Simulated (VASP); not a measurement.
# FeOs2 in VASP: single point with PBE

Aim: the single point of FeOs2 with PBE.

Everything below comes from runs of VASP 6.6.1. Logs are shortened: lines on timing, memory, paths and dates and some standing lists are left out, and cuts for length are marked.

## 1. The cell of the first run

The cell holds a slab with vacuum, 3 atoms: a = 2.734 Å, b = 2.734 Å, c = 18.260 Å, α = 90.00°, β = 90.00°, γ = 120.00°.

## 2. Single point, PBE, collinear spin, ferromagnetic start

INCAR

```
SYSTEM = FeOs2
ALGO     = Normal         ! electronic algorithm
EDIFF    = 1E-7           ! SCF threshold, eV
ENCUT    = 520            ! plane-wave cutoff, eV
GGA      = PE             ! functional
ISIF     = 2              ! what is computed and relaxed
ISMEAR   = -1             ! smearing method
ISPIN    = 2              ! spin polarisation
LASPH    = .True.         ! aspherical terms in the spheres
LCHARG   = .False.        ! write CHGCAR
LMAXMIX  = 4              ! l up to which the mixer works
LORBIT   = 11             ! projections on sites
LREAL    = .False.        ! projectors in reciprocal space
LWAVE    = .False.        ! write WAVECAR
MAGMOM   = 0 0 2.7        ! initial moments
NBANDS   = 23             ! bands
NELM     = 150            ! most SCF steps
PREC     = Accurate       ! precision mode
SIGMA    = 0.1            ! smearing width, eV
```

KPOINTS

```
k-points
0
Gamma
  18 18 1
  0 0 0
```

POSCAR

```
FeOs2
1.0
    2.7340999700      0.0000000000      0.0000000000
   -1.3670499800      2.3678000300      0.0000000000
    0.0000000000      0.0000000000     18.2597600000
Os Fe
2 1
Direct
    0.0000000000      0.0000000000      0.3849235100
    0.6666666700      0.3333333300      0.4998882300
    0.3333333300      0.6666666700      0.6168292500
```

Potentials or basis: VASP PAW PBE potentials, release 64 (Os, Fe).

Run with:

```bash
cat potpaw_PBE.64/Os/POTCAR potpaw_PBE.64/Fe/POTCAR > POTCAR
mpirun -np 1 vasp_std > vasp.out
```

OUTCAR:

```text
SYSTEM = FeOs2
   EDIFF = 1E-7
   ENCUT = 520
   GGA = PE
   ISIF = 2
   ISMEAR = -1
   ISPIN = 2
   LASPH = .True.
   LORBIT = 11
   LREAL = .False.
   NELM = 150
   PREC = Accurate

 ion  position               nearest neighbor table
   1  0.000  0.000  0.385-   2 2.63   2 2.63   2 2.63
   2  0.667  0.333  0.500-   1 2.63   1 2.63   1 2.63   3 2.66   3 2.66   3 2.66
   3  0.333  0.667  0.617-   2 2.66   2 2.66   2 2.66

  LATTYP: Found a hexagonal cell.
 ALAT       =     2.7340999700
 C/A-ratio  =     6.6785268280

  Lattice vectors:

 A1 = (   2.7340999700,   0.0000000000,   0.0000000000)
 A2 = (  -1.3670499800,   2.3678000300,   0.0000000000)
 A3 = (   0.0000000000,   0.0000000000,  18.2597600000)

Analysis of symmetry for initial positions (statically):
=====================================================================
 Subroutine PRICEL returns:
 Original cell was already a primitive cell.

 Routine SETGRP: Setting up the symmetry group for a
 hexagonal supercell.

 Subroutine GETGRP returns: Found  6 space group operations
 (whereof  6 operations were pure point group operations)
 out of a pool of 24 trial point group operations.

The static configuration has the point symmetry C_3v.

Analysis of symmetry for dynamics (positions and initial velocities):
=====================================================================
 Subroutine PRICEL returns:
 Original cell was already a primitive cell.

 Routine SETGRP: Setting up the symmetry group for a
 hexagonal supercell.

 Subroutine GETGRP returns: Found  6 space group operations
 (whereof  6 operations were pure point group operations)
 out of a pool of 24 trial point group operations.

The dynamic configuration has the point symmetry C_3v.

Analysis of structural, dynamic, and magnetic symmetry:
=====================================================================
 Subroutine PRICEL returns:
 Original cell was already a primitive cell.

 Routine SETGRP: Setting up the symmetry group for a
 hexagonal supercell.

 Subroutine GETGRP returns: Found  6 space group operations
 (whereof  6 operations were pure point group operations)
 out of a pool of 24 trial point group operations.

The overall configuration has the point symmetry C_3v.

 Subroutine INISYM returns: Found  6 space group operations
 (whereof  6 operations are pure point group operations),
 and found     1 'primitive' translations

----------------------------------------------------------------------------------------

                                     Primitive cell

  volume of cell :     118.2101

  direct lattice vectors                    reciprocal lattice vectors
     2.734099970  0.000000000  0.000000000     0.365751074  0.211166480  0.000000000
    -1.367049980  2.367800030  0.000000000     0.000000000  0.422332962  0.000000000
     0.000000000  0.000000000 18.259760000     0.000000000  0.000000000  0.054765232

  length of vectors
     2.734099970  2.734099967 18.259760000     0.422332962  0.422332962  0.054765232

  position of ions in fractional coordinates (direct lattice)
     0.000000000  0.000000000  0.384923510
     0.666666670  0.333333330  0.499888230
     0.333333330  0.666666670  0.616829250

  ion indices of the primitive-cell ions
   primitive index   ion index
                 1           1
                 2           2
                 3           3

----------------------------------------------------------------------------------------

 KPOINTS: k-points

Automatic generation of k-mesh.
 Grid dimensions read from file:
 generate k-points for:   18   18    1

 Generating k-lattice:

  Cartesian coordinates                     Fractional coordinates (reciprocal lattice)
     0.020319504  0.011731471  0.000000000     0.055555556 -0.000000000  0.000000000
     0.000000000  0.023462942  0.000000000     0.000000000  0.055555556  0.000000000
     0.000000000  0.000000000  0.054765232     0.000000000  0.000000000  1.000000000

  Length of vectors
     0.023462942  0.023462942  0.054765232

  Shift w.r.t. Gamma in fractional coordinates (k-lattice)
     0.000000000  0.000000000  0.000000000

 Subroutine IBZKPT returns following result:
 ===========================================

 Found     37 irreducible k-points:

 Following reciprocal coordinates:
            Coordinates               Weight
  0.000000  0.000000  0.000000      1.000000
  0.055556  0.000000  0.000000      6.000000
  0.111111  0.000000  0.000000      6.000000
  0.166667  0.000000  0.000000      6.000000
  0.222222  0.000000  0.000000      6.000000
  0.277778  0.000000  0.000000      6.000000
[... 16 lines left out ...]
  0.333333  0.111111  0.000000     12.000000
  0.388889  0.111111  0.000000     12.000000
 [... further k-points ...]
   k-points           NKPTS =     37   k-points in BZ     NKDIM =     37   number of bands    NBANDS=     23
   number of dos      NEDOS =    301   number of ions     NIONS =      3
   total plane-waves  NPLWV =  56000
   dimension x,y,z NGX =    20 NGY =   20 NGZ =  140
   dimension x,y,z NGXF=    40 NGYF=   40 NGZF=  280
   ions per type =               2   1
   NGX,Y,Z   is equivalent  to a cutoff of  12.16, 12.16, 12.75 a.u.
   NGXF,Y,Z  is equivalent  to a cutoff of  24.32, 24.32, 25.49 a.u.
 SYSTEM =  FeOs2
   PREC   = accura    normal or accurate (medium, high low for compatibility)
   ISTART =      0    job   : 0-new  1-cont  2-samecut
   ICHARG =      2    charge: 1-file 2-atom 10-const
   ISPIN  =      2    spin polarized calculation?
   LNONCOLLINEAR =      F non collinear calculations
   LSORBIT =      F    spin-orbit coupling
   LASPH  =      T    aspherical Exc in radial PAW
   ENCUT  =  520.0 eV  38.22 Ry    6.18 a.u.   5.08  5.08 33.95*2*pi/ulx,y,z
   NELM   =    150;   NELMIN=  2; NELMDL= -5     # of ELM steps
   EDIFF  = 0.1E-06   stopping-criterion for ELM
   LREAL  =      F    real-space projection
   EDIFFG = 0.1E-05   stopping-criterion for IOM
   NSW    =      0    number of steps for IOM
   IBRION =     -1    ionic relax: 0-MD 1-quasi-New 2-CG
   NFREE  =      0    steps in history (QN), initial steepest desc. (CG)
   ISIF   =      2    stress and relaxation
   ISYM   =      2    0-nonsym 1-usesym 2-fastsym
   POTIM  = 0.5000    time-step for ionic-motion
   TEBEG  =    0.0;   TEEND  =   0.0 temperature during run
   PSTRESS=    0.0 pullay stress
   NELECT =      24.0000    total number of electrons
   NUPDOWN=      -1.0000    fix difference up-down
   EMIN   =  10.00;   EMAX   =-10.00  energy-range for DOS
   EFERMI =   0.00;   METHOD = LEGACY
   ISMEAR =    -1;   SIGMA  =   0.10  broadening in eV -4-tet -1-fermi 0-gaus
   EFERMI_NEDOS =   21; number of points for ismear=-14 and -15
   IALGO  =     38    algorithm
   IMIX   =      4    mixing-type and parameters
     AMIX     =   0.40;   BMIX     =  1.00
     AMIX_MAG =   1.60;   BMIX_MAG =  1.00
  volume/ion in A,a.u.               =      39.40       265.91
  Fermi-wavevector in a.u.,A,eV,Ry     =   0.962189  1.818274 12.596380  0.925808
  Thomas-Fermi vector in A             =   2.091626
   LORBIT       =     11    0 simple, 1 ext, 2 COOP (PROOUT), +10 PAW based schemes
   GGA     = PE    functional components
   LHFCALC =     F    Hartree Fock is set to
   AEXX    =    0.0000 exact exchange contribution
   IVDW    =     0    specifies the selected vdW correction
   LEPSILON=     F    determine dielectric tensor
   LRPA    =     F    only Hartree local field effects (RPA)
 spin polarized calculation
  energy-cutoff  :      520.00
  volume of cell :      118.21
 maximum number of plane-waves:      3204
   NGX = 11   NGY = 11   NGZ = 67

 number of electron      24.0000000 magnetization       2.3814341

 Free energy of the ion-electron system (eV)
  ---------------------------------------------------
  ext. energy  EPLUGINS =         0.00000000
  ---------------------------------------------------
  free energy    TOTEN  =       -28.24167596 eV

  energy without entropy =      -28.09327372  energy(sigma->0) =      -28.16747484

 E-fermi :  -0.2889     XC(G=0):  -5.7886

 val. band max:       -0.2919947762   @ k =   0.0556   0.0000   0.0000
 cond. band min:      -0.2865394041   @ k =   0.1667   0.1667   0.0000
 fundamental gap:      0.0054553721
 Fermi energy:        -0.2888600154

 spin component 1

 k-point     1 :       0.0000    0.0000    0.0000
  band No.  band energies     occupation
      1      -9.8984      1.00000
      2      -7.8335      1.00000
      3      -6.0494      1.00000
      4      -3.2781      1.00000
      5      -3.2781      1.00000
      6      -3.1518      1.00000
[... 15 lines left out ...]
     22       5.8065      0.00000
     23       7.7495      0.00000
[... 575 lines left out ...]
      1      -6.7815      1.00000
      2      -6.4776      1.00000
      3      -5.9627      1.00000
      4      -4.3949      1.00000
      5      -3.7898      1.00000
      6      -3.3739      1.00000
[... 15 lines left out ...]
     22       9.3470      0.00000
     23       9.6747      0.00000

 [... further k-points ...]

 spin component 2

 k-point     1 :       0.0000    0.0000    0.0000
  band No.  band energies     occupation
      1      -9.9109      1.00000
      2      -7.8620      1.00000
      3      -5.7604      1.00000
      4      -3.2407      1.00000
      5      -3.2407      1.00000
      6      -3.0830      1.00000
[... 15 lines left out ...]
     22       5.9118      0.00000
     23       7.8463      0.00000
[... 575 lines left out ...]
      1      -6.7975      1.00000
      2      -6.5127      1.00000
      3      -5.9852      1.00000
      4      -4.0733      1.00000
      5      -3.3159      1.00000
      6      -2.7360      1.00000
[... 15 lines left out ...]
     22       9.4285      0.00000
     23       9.7248      0.00000

 [... further k-points ...]

------------------------ aborting loop because EDIFF is reached ----------------------------------------

  FORCE on cell =-STRESS in cart. coord.  units (eV):
  Direction    XX          YY          ZZ          XY          YZ          ZX
  --------------------------------------------------------------------------------------
  -------------------------------------------------------------------------------------
  Total       -3.6524582     -3.6524582     -0.0887600     -0.0000000      0.0000000      0.0000000
  in kB      -49.5041219    -49.5041219     -1.2030211     -0.0000001      0.0000000      0.0000000
  external PRESSURE =     -33.4037549 kB  Pullay stress =       0.0000000 kB

 VOLUME and BASIS-vectors are now :
 -----------------------------------------------------------------------------
  energy-cutoff  :      520.00
  volume of cell :      118.21
      direct lattice vectors                 reciprocal lattice vectors
     2.734099970  0.000000000  0.000000000     0.365751074  0.211166480  0.000000000
    -1.367049980  2.367800030  0.000000000     0.000000000  0.422332962  0.000000000
     0.000000000  0.000000000 18.259760000     0.000000000  0.000000000  0.054765232

 POSITION                                       TOTAL-FORCE (eV/Angst)
 -----------------------------------------------------------------------------------
      0.00000      0.00000      7.02861         0.000000     -0.000000      0.020695
      1.36705      0.78927      9.12784        -0.000000      0.000000     -0.011784
     -0.00000      1.57853     11.26315        -0.000000     -0.000000     -0.008911
 -----------------------------------------------------------------------------------
    total drift:                                0.000000     -0.000000      0.000356

  FREE ENERGIE OF THE ION-ELECTRON SYSTEM (eV)
  ---------------------------------------------------
  free  energy   TOTEN  =       -28.2416759641 eV

  energy  without entropy=      -28.0932737208  energy(sigma->0) =      -28.16747484

 total charge

# of ion       s       p       d       tot
------------------------------------------
    1        0.660   0.609   5.939   7.208
    2        0.663   0.736   6.001   7.400
    3        0.426   0.345   6.139   6.910
--------------------------------------------------
tot          1.749   1.691  18.079  21.519

 magnetization (x)

# of ion       s       p       d       tot
------------------------------------------
    1       -0.007  -0.005  -0.163  -0.175
    2       -0.007  -0.018  -0.121  -0.145
    3        0.003  -0.011   2.693   2.685
--------------------------------------------------
tot         -0.011  -0.034   2.410   2.365
```

Run time: 9.9 min. Hardware: 1 thread of Intel Xeon Platinum 8375C at 2.90GHz (Ice Lake), shared host; peak memory 0.38 GiB.

Results:

| Quantity | Value |
| --- | --- |
| Free energy | -28.2417 eV |
| Largest force | 0.021 eV/Å |
| Net moment | 2.38 μB per cell |
| Site moments | Os -0.17, -0.14; Fe +2.69 μB |
| Valence electrons inside the program's atomic spheres | Os 7.21, 7.40; Fe 6.91 |

Forces on the atoms (eV/Å):
```
Os   0.000  0.000  0.021
Os   0.000  0.000 -0.012
Fe   0.000  0.000 -0.009
```

Caveat: there is no dipole correction, which matters where the two faces differ; spin-orbit coupling is left out, which moves the levels of the heavy elements.
